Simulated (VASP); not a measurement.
A 71-atom supercell of GaN (wurtzite) holds N vacancy in charge state -1. It is relaxed twice, with the total moment held at 0 and at 2 μB. Computed with PBE GGA, VASP's PBE PAW potentials (set 64) (plane waves; VASP). Settings: PREC = Normal, LREAL = Auto, ISYM = 0, NELECT = 284.0, EDIFF = 1E-5, 400 eV cut-off, 1×1×1 Γ-centred mesh, Gaussian smearing of 0.050 eV, potentials Ga N.

The cell is charged, with a uniform compensating background. The supercell is sampled at Γ alone, which is coarse: total energies, pressure and levels can be off, energies of defects by several tenths of an eV.

Which spin state lies lower, and by how much?

The state with 0 μB lies lower, by 0.55 eV.

The cell is a supercell with a defect, built from GaN (wurtzite).
